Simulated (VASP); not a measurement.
OSZICAR of a VASP run on CuAu (L1_0):

### OSZICAR
```
       N       E                     dE             d eps       ncg     rms          rms(c)
DAV:   1     0.533460170984E+02    0.53346E+02   -0.11756E+04  4336   0.218E+03
DAV:   2    -0.871181032299E+02   -0.14046E+03   -0.13440E+03  4382   0.350E+02
DAV:   3    -0.921047515887E+02   -0.49866E+01   -0.49327E+01  5147   0.772E+01
DAV:   4    -0.921547123182E+02   -0.49961E-01   -0.49947E-01  4882   0.663E+00
DAV:   5    -0.921558399833E+02   -0.11277E-02   -0.11276E-02  6030   0.108E+00    0.126E+01
DAV:   6    -0.845684344241E+02    0.75874E+01   -0.13322E+01  4590   0.947E+01    0.581E+00
DAV:   7    -0.847365891189E+02   -0.16815E+00   -0.60643E+00  5290   0.106E+02    0.743E+00
DAV:   8    -0.845609299281E+02    0.17566E+00   -0.54390E-01  6122   0.199E+01    0.403E+00
DAV:   9    -0.844770091539E+02    0.83921E-01   -0.64569E-01  5981   0.155E+01    0.141E+00
DAV:  10    -0.845328817038E+02   -0.55873E-01   -0.30966E-01  5134   0.107E+01    0.181E-01
DAV:  11    -0.845436623963E+02   -0.10781E-01   -0.22889E-02  4851   0.294E+00    0.216E-01
DAV:  12    -0.845442211803E+02   -0.55878E-03   -0.16226E-03  5776   0.538E-01    0.884E-02
DAV:  13    -0.845446777595E+02   -0.45658E-03   -0.84891E-04  5668   0.614E-01    0.159E-02
DAV:  14    -0.845447701814E+02   -0.92422E-04   -0.68772E-05  4593   0.104E-01    0.114E-02
DAV:  15    -0.845447805167E+02   -0.10335E-04   -0.99045E-06  4806   0.436E-02    0.673E-03
DAV:  16    -0.845447670255E+02    0.13491E-04   -0.20140E-06  4088   0.255E-02    0.187E-03
DAV:  17    -0.845447687148E+02   -0.16893E-05   -0.88351E-07  2821   0.160E-02    0.164E-03
DAV:  18    -0.845447663661E+02    0.23487E-05   -0.22376E-07  2338   0.134E-02    0.643E-04
DAV:  19    -0.845447664159E+02   -0.49824E-07   -0.98473E-08  2268   0.428E-03
   1 F= -.84544766E+02 E0= -.84544528E+02  d E =-.845448E+02
       N       E                     dE             d eps       ncg     rms          rms(c)
DAV:   1    -0.849011664533E+02   -0.35640E+00   -0.54747E+00  4280   0.500E+01    0.481E+00
DAV:   2    -0.847048113292E+02    0.19636E+00   -0.29664E+00  4267   0.551E+01    0.283E+00
DAV:   3    -0.845497136284E+02    0.15510E+00   -0.94470E-01  4728   0.472E+01    0.135E+00
DAV:   4    -0.845410965968E+02    0.86170E-02   -0.48110E-02  6397   0.509E+00    0.684E-01
DAV:   5    -0.845402893310E+02    0.80727E-03   -0.36326E-03  6321   0.128E+00    0.185E-01
DAV:   6    -0.845409223514E+02   -0.63302E-03   -0.35542E-03  4978   0.802E-01    0.738E-02
DAV:   7    -0.845411122888E+02   -0.18994E-03   -0.76834E-04  5311   0.461E-01    0.179E-02
DAV:   8    -0.845410603539E+02    0.51935E-04   -0.28566E-05  5337   0.813E-02    0.172E-02
DAV:   9    -0.845410756822E+02   -0.15328E-04   -0.54328E-05  5511   0.102E-01    0.140E-02
DAV:  10    -0.845410553291E+02    0.20353E-04   -0.19576E-05  5729   0.847E-02    0.677E-03
DAV:  11    -0.845410607166E+02   -0.53874E-05   -0.17620E-06  2702   0.282E-02    0.842E-04
DAV:  12    -0.845410600203E+02    0.69627E-06   -0.37215E-07  2219   0.131E-02
   2 F= -.84541060E+02 E0= -.84540766E+02  d E =0.370640E-02
       N       E                     dE             d eps       ncg     rms          rms(c)
DAV:   1    -0.846908958176E+02   -0.14984E+00   -0.24336E+00  4304   0.348E+01    0.290E+00
DAV:   2    -0.845967286622E+02    0.94167E-01   -0.93663E-01  4245   0.329E+01    0.166E+00
DAV:   3    -0.845608672622E+02    0.35861E-01   -0.39850E-01  4688   0.222E+01    0.131E+00
DAV:   4    -0.845496073047E+02    0.11260E-01   -0.25258E-02  5452   0.593E+00    0.608E-01
DAV:   5    -0.845465175639E+02    0.30897E-02   -0.70123E-03  6396   0.276E+00    0.109E-01
DAV:   6    -0.845466412266E+02   -0.12366E-03   -0.24524E-03  5767   0.823E-01    0.304E-02
DAV:   7    -0.845467400897E+02   -0.98863E-04   -0.15374E-04  5048   0.172E-01    0.942E-03
DAV:   8    -0.845468189391E+02   -0.78849E-04   -0.18620E-05  5536   0.623E-02    0.126E-02
DAV:   9    -0.845468130796E+02    0.58596E-05   -0.15557E-05  5750   0.601E-02    0.508E-03
DAV:  10    -0.845468204373E+02   -0.73577E-05   -0.24190E-06  3656   0.312E-02    0.223E-03
DAV:  11    -0.845468202421E+02    0.19519E-06   -0.57036E-07  2212   0.223E-02
   3 F= -.84546820E+02 E0= -.84546551E+02  d E =-.205383E-02
       N       E                     dE             d eps       ncg     rms          rms(c)
DAV:   1    -0.845554230887E+02   -0.86027E-02   -0.13101E-01  4311   0.787E+00    0.706E-01
DAV:   2    -0.845491069793E+02    0.63161E-02   -0.59736E-02  4222   0.798E+00    0.442E-01
DAV:   3    -0.845469235271E+02    0.21835E-02   -0.23558E-02  4715   0.610E+00    0.292E-01
DAV:   4    -0.845464994849E+02    0.42404E-03   -0.13561E-03  5609   0.122E+00    0.131E-01
DAV:   5    -0.845466254674E+02   -0.12598E-03   -0.20617E-04  6391   0.403E-01    0.233E-02
DAV:   6    -0.845466880415E+02   -0.62574E-04   -0.11816E-04  4602   0.124E-01    0.809E-03
DAV:   7    -0.845466895871E+02   -0.15456E-05   -0.11711E-05  4851   0.431E-02    0.256E-03
DAV:   8    -0.845466709587E+02    0.18628E-04   -0.11629E-06  2624   0.199E-02    0.344E-03
DAV:   9    -0.845466735464E+02   -0.25877E-05   -0.96394E-07  2326   0.228E-02    0.806E-04
DAV:  10    -0.845466733197E+02    0.22676E-06   -0.14587E-07  2142   0.101E-02
   4 F= -.84546673E+02 E0= -.84546392E+02  d E =-.190690E-02
```

Question: Which electronic solver shows in the log?

Answer: It is blocked Davidson (ALGO = Normal, or the opening steps of other solvers). The INCAR had ALGO = Normal.

Question: Can the final energy be trusted as converged?

Answer: The calculation finished and met its thresholds. It stopped with EDIFF = 1E-6, NELM = 100, NSW = 60 and EDIFFG = -0.01 after 4 ionic steps (SCAN meta-GGA, plane waves, VASP's PBE PAW potentials (set 64)).

The compound is CuAu in the L1_0 structure. This run relaxes it. Symmetry was kept, so distortions that lower it aren't found.
